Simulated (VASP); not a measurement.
Level of theory: r2SCAN meta-GGA, VASP's PBE PAW potentials (set 64) (plane waves; VASP).

VASP ran on this input.

File POSCAR:
```
TiN
1
    0.0000000000     2.1200000000     2.1200000000
    2.1200000000     0.0000000000     2.1200000000
    2.1200000000     2.1200000000     0.0000000000
Ti N
1 1
Direct
  0.0000000000   0.0000000000   0.0000000000
  0.5000000000   0.5000000000   0.5000000000
```

INCAR:
```
# general
SYSTEM  = TiN
PREC    = Accurate
ENCUT   = 520
LREAL   = F
LASPH   = T

# electronic loop
EDIFF   = 1E-6
NELM    = 100
ALGO    = Normal
LMAXMIX = 4
LMIXTAU = T

# smearing
ISMEAR  = 1
SIGMA   = 0.1

# functional
METAGGA = R2SCAN

# ions
IBRION  = 2
NSW     = 60
ISIF    = 3
EDIFFG  = -0.01

# output
LWAVE   = F
LCHARG  = F
```

### KPOINTS
```
Automatic mesh
0
gamma
13 13 13
0 0 0
```

POTCAR, in this order: Ti_sv N (PBE.64 set). Program: vasp_std.

Output of the run:

File OUTCAR:
```
 ion  position               nearest neighbor table
   1  0.000  0.000  0.000-   2 2.12   2 2.12   2 2.12   2 2.12   2 2.12   2 2.12
   2  0.500  0.500  0.500-   1 2.12   1 2.12   1 2.12   1 2.12   1 2.12   1 2.12
  LATTYP: Found a face centered cubic cell.
 ALAT       =     4.2400000000
 Subroutine PRICEL returns:
 Original cell was already a primitive cell.
 Subroutine GETGRP returns: Found 48 space group operations
The static configuration has the point symmetry O_h .
The dynamic configuration has the point symmetry O_h .
 Subroutine INISYM returns: Found 48 space group operations
 Subroutine IBZKPT returns following result:
 Found     84 irreducible k-points:

 Following reciprocal coordinates:
            Coordinates               Weight
  0.000000  0.000000  0.000000      1.000000
  0.076923  0.000000  0.000000      8.000000
  0.153846  0.000000  0.000000      8.000000
  0.230769  0.000000  0.000000      8.000000
  0.307692  0.000000  0.000000      8.000000
  0.384615  0.000000  0.000000      8.000000
  0.461538  0.000000  0.000000      8.000000
  0.076923  0.076923  0.000000      6.000000
  0.153846  0.076923  0.000000     24.000000
  0.230769  0.076923  0.000000     24.000000
  0.307692  0.076923  0.000000     24.000000
  0.384615  0.076923  0.000000     24.000000
  0.461538  0.076923  0.000000     24.000000
 -0.461538  0.076923  0.000000     24.000000
 -0.384615  0.076923  0.000000     24.000000
 -0.307692  0.076923  0.000000     24.000000
 -0.230769  0.076923  0.000000     24.000000
 -0.153846  0.076923  0.000000     24.000000
 -0.076923  0.076923  0.000000     12.000000
  0.153846  0.153846  0.000000      6.000000
  0.230769  0.153846  0.000000     24.000000
  0.307692  0.153846  0.000000     24.000000
  0.384615  0.153846  0.000000     24.000000
  0.461538  0.153846  0.000000     24.000000
 -0.461538  0.153846  0.000000     24.000000
 -0.384615  0.153846  0.000000     24.000000
 -0.307692  0.153846  0.000000     24.000000
 -0.230769  0.153846  0.000000     24.000000
 -0.153846  0.153846  0.000000     12.000000
  0.230769  0.230769  0.000000      6.000000
  0.307692  0.230769  0.000000     24.000000
  0.384615  0.230769  0.000000     24.000000
  0.461538  0.230769  0.000000     24.000000
 -0.461538  0.230769  0.000000     24.000000
 -0.384615  0.230769  0.000000     24.000000
 -0.307692  0.230769  0.000000     24.000000
 -0.230769  0.230769  0.000000     12.000000
  0.307692  0.307692  0.000000      6.000000
  0.384615  0.307692  0.000000     24.000000
  0.461538  0.307692  0.000000     24.000000
   k-points           NKPTS =     84   k-points in BZ     NKDIM =     84   number of bands    NBANDS=     12
   number of dos      NEDOS =    301   number of ions     NIONS =      2
   total plane-waves  NPLWV =  13824
   dimension x,y,z NGX =    24 NGY =   24 NGZ =   24
   dimension x,y,z NGXF=    48 NGYF=   48 NGZF=   48
   ions per type =               1   1
   PREC   = accura    normal or accurate (medium, high low for compatibility)
   ISTART =      0    job   : 0-new  1-cont  2-samecut
   ICHARG =      2    charge: 1-file 2-atom 10-const
   ISPIN  =      1    spin polarized calculation?
   LNONCOLLINEAR =      F non collinear calculations
   LSORBIT =      F    spin-orbit coupling
   INIWAV =      1    electr: 0-lowe 1-rand  2-diag
   ENCUT  =  520.0 eV  38.22 Ry    6.18 a.u.   5.57  5.57  5.57*2*pi/ulx,y,z
   NELM   =    100;   NELMIN=  2; NELMDL= -5     # of ELM steps
   EDIFF  = 0.1E-05   stopping-criterion for ELM
   LREAL  =      F    real-space projection
   NLSPLINE    = F    spline interpolate recip. space projectors
   LMAXMIX     =    4 max onsite mixed and CHGCAR
...
```

OSZICAR:
```
       N       E                     dE             d eps       ncg     rms          rms(c)
DAV:   1     0.138318452776E+03    0.13832E+03   -0.92345E+03  2016   0.174E+03
DAV:   2    -0.221041561420E+02   -0.16042E+03   -0.15433E+03  2152   0.433E+02
DAV:   3    -0.351535540221E+02   -0.13049E+02   -0.12710E+02  2492   0.120E+02
DAV:   4    -0.358623649095E+02   -0.70881E+00   -0.70630E+00  2824   0.263E+01
DAV:   5    -0.358852909758E+02   -0.22926E-01   -0.22922E-01  2640   0.406E+00    0.193E+01
DAV:   6    -0.254002037669E+02    0.10485E+02   -0.26948E+01  2656   0.862E+01    0.452E+00
DAV:   7    -0.260472392729E+02   -0.64704E+00   -0.24122E+00  2396   0.213E+01    0.434E+00
DAV:   8    -0.259968109197E+02    0.50428E-01   -0.23061E-01  2296   0.620E+00    0.223E+00
DAV:   9    -0.259953606116E+02    0.14503E-02   -0.10824E-01  2380   0.360E+00    0.695E-01
DAV:  10    -0.260032235020E+02   -0.78629E-02   -0.62945E-02  2040   0.287E+00    0.300E-01
DAV:  11    -0.260155456116E+02   -0.12322E-01   -0.19669E-02  2092   0.172E+00    0.145E-01
DAV:  12    -0.260166631573E+02   -0.11175E-02   -0.73201E-03  3068   0.728E-01    0.121E-01
DAV:  13    -0.260164463069E+02    0.21685E-03   -0.19994E-04  2144   0.158E-01    0.895E-02
DAV:  14    -0.260164264445E+02    0.19862E-04   -0.23263E-04  2180   0.172E-01    0.341E-02
DAV:  15    -0.260163931013E+02    0.33343E-04   -0.32424E-05  2852   0.608E-02    0.103E-02
DAV:  16    -0.260163980721E+02   -0.49708E-05   -0.65490E-06  2380   0.236E-02    0.464E-03
DAV:  17    -0.260163905506E+02    0.75215E-05   -0.11079E-06  1168   0.173E-02    0.301E-03
DAV:  18    -0.260163921162E+02   -0.15656E-05   -0.54428E-07  1020   0.114E-02    0.109E-03
DAV:  19    -0.260163903712E+02    0.17450E-05   -0.17625E-07  1032   0.617E-03    0.659E-04
DAV:  20    -0.260163906558E+02   -0.28461E-06   -0.42068E-08  1016   0.266E-03
   1 F= -.26016391E+02 E0= -.26016173E+02  d E =-.260164E+02
```

OUTCAR:
```
------------------------ aborting loop because EDIFF is reached ----------------------------------------
  FORCE on cell =-STRESS in cart. coord.  units (eV):
  Direction    XX          YY          ZZ          XY          YZ          ZX
  --------------------------------------------------------------------------------------
  Total       -0.0113505     -0.0113505     -0.0113505     -0.0000000      0.0000000     -0.0000000
  in kB       -0.9543080     -0.9543080     -0.9543080     -0.0000000      0.0000000     -0.0000000
  external PRESSURE =      -0.9543080 kB  Pullay stress =       0.0000000 kB
  volume of cell :       19.06
      direct lattice vectors                 reciprocal lattice vectors
     0.000000000  2.120000000  2.120000000    -0.235849057  0.235849057  0.235849057
     2.120000000  0.000000000  2.120000000     0.235849057 -0.235849057  0.235849057
     2.120000000  2.120000000  0.000000000     0.235849057  0.235849057 -0.235849057
 POSITION                                       TOTAL-FORCE (eV/Angst)
 -----------------------------------------------------------------------------------
      0.00000      0.00000      0.00000         0.000000     -0.000000     -0.000000
      2.12000      2.12000      2.12000        -0.000000      0.000000      0.000000
 -----------------------------------------------------------------------------------
    total drift:                                0.000000     -0.000000     -0.000000
  FREE ENERGIE OF THE ION-ELECTRON SYSTEM (eV)
  ---------------------------------------------------
  free  energy   TOTEN  =       -26.0163906558 eV

  energy  without entropy=      -26.0157390562  energy(sigma->0) =      -26.01617346

 reached required accuracy - stopping structural energy minimisation
```
(Selected blocks of OUTCAR.)

The compound is TiN in the rock salt structure. The cell was not relaxed at this level. The electron count is odd and the run is not spin-polarised, which forces a metal.
